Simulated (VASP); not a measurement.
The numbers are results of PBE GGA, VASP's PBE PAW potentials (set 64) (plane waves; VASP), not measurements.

VASP ran on this input.

**POSCAR**
```
ZnSnO3
1
    2.6754450000     1.5446690000     4.7414830000
   -2.6754450000     1.5446690000     4.7414830000
    0.0000000000    -3.0893380000     4.7414830000
Zn Sn O
2 2 6
Direct
  0.2840700000   0.2840700000   0.2840700000
  0.7840700000   0.7840700000   0.7840700000
  0.0018400000   0.0018400000   0.0018400000
  0.5018400000   0.5018400000   0.5018400000
  0.8927700000   0.2128100000   0.6071000000
  0.6071000000   0.8927700000   0.2128100000
  0.2128100000   0.6071000000   0.8927700000
  0.1071000000   0.7128100000   0.3927700000
  0.7128100000   0.3927700000   0.1071000000
  0.3927700000   0.1071000000   0.7128100000
```

### KPOINTS
```
Automatic mesh
0
Gamma
4 4 4
0 0 0
```

INCAR:
```
SYSTEM = ZnSnO3
PREC = Accurate; ENCUT = 400; LREAL = .False.
LASPH = .True.
EDIFF = 1E-6; NELM = 100; ALGO = Normal
LMAXMIX = 4
ISMEAR = -1; SIGMA = 0.02
GGA = PE
ISIF = 2
LWAVE = .False.; LCHARG = .False.
```

POTCAR, in this order: Zn Sn_d O (PBE.64 set). Program: vasp_std.

What VASP printed:

OSZICAR:
```
       N       E                     dE             d eps       ncg     rms          rms(c)
DAV:   1     0.108546019668E+04    0.10855E+04   -0.35452E+04  1404   0.221E+03
DAV:   2     0.139122281544E+03   -0.94634E+03   -0.91337E+03  1440   0.617E+02
DAV:   3    -0.499612808375E+02   -0.18908E+03   -0.18424E+03  1448   0.241E+02
DAV:   4    -0.634082103546E+02   -0.13447E+02   -0.13290E+02  1652   0.701E+01
DAV:   5    -0.638065958483E+02   -0.39839E+00   -0.39706E+00  1628   0.125E+01    0.199E+01
DAV:   6    -0.541830790507E+02    0.96235E+01   -0.30596E+01  2480   0.950E+01    0.937E+00
DAV:   7    -0.550034912923E+02   -0.82041E+00   -0.10165E+01  1456   0.166E+01    0.647E+00
DAV:   8    -0.550646813843E+02   -0.61190E-01   -0.29228E+00  2072   0.144E+01    0.296E+00
DAV:   9    -0.548446900752E+02    0.21999E+00   -0.87890E-01  2216   0.131E+01    0.509E-01
DAV:  10    -0.548545851059E+02   -0.98950E-02   -0.12716E-01  1536   0.262E+00    0.177E-01
DAV:  11    -0.548553909358E+02   -0.80583E-03   -0.67907E-03  1936   0.110E+00    0.169E-01
DAV:  12    -0.548552103154E+02    0.18062E-03   -0.21566E-03  1936   0.517E-01    0.557E-02
DAV:  13    -0.548552330601E+02   -0.22745E-04   -0.32785E-04  1720   0.231E-01    0.154E-02
DAV:  14    -0.548552380706E+02   -0.50105E-05   -0.37289E-05  1616   0.358E-02    0.459E-03
DAV:  15    -0.548552384626E+02   -0.39200E-06   -0.10810E-06  1064   0.235E-02
   1 F= -.54855238E+02 E0= -.54855238E+02  d E =-.381665E-10
```

OUTCAR:
```
------------------------ aborting loop because EDIFF is reached ----------------------------------------
  FORCE on cell =-STRESS in cart. coord.  units (eV):
  Direction    XX          YY          ZZ          XY          YZ          ZX
  --------------------------------------------------------------------------------------
  Total       -3.9403550     -3.9403556     -4.0437383     -0.0000000     -0.0000000      0.0000000
  in kB      -53.6968774    -53.6968850    -55.1057249     -0.0000000     -0.0000000      0.0000000
  external PRESSURE =     -54.1664957 kB  Pullay stress =       0.0000000 kB
  volume of cell :      117.57
      direct lattice vectors                 reciprocal lattice vectors
     2.675445000  1.544669000  4.741483000     0.186884799  0.107897981  0.070301493
    -2.675445000  1.544669000  4.741483000    -0.186884799  0.107897981  0.070301493
     0.000000000 -3.089338000  4.741483000     0.000000000 -0.215795962  0.070301493
  FREE ENERGIE OF THE ION-ELECTRON SYSTEM (eV)
  ---------------------------------------------------
  free  energy   TOTEN  =       -54.8552384626 eV

  energy  without entropy=      -54.8552384626  energy(sigma->0) =      -54.85523846
```
(Selected blocks of OUTCAR.)

At this cut-off the stress carries a Pulay error, which pulls relaxed volumes low.

The structure comes from a computed database's ZnSnO3 entry; how it stands against other phases isn't given here. The cell was not relaxed at this level. The run is one of a series of settings (KPOINTS 4×4×4 Γ-centred mesh against the base run), some of them coarse on purpose.
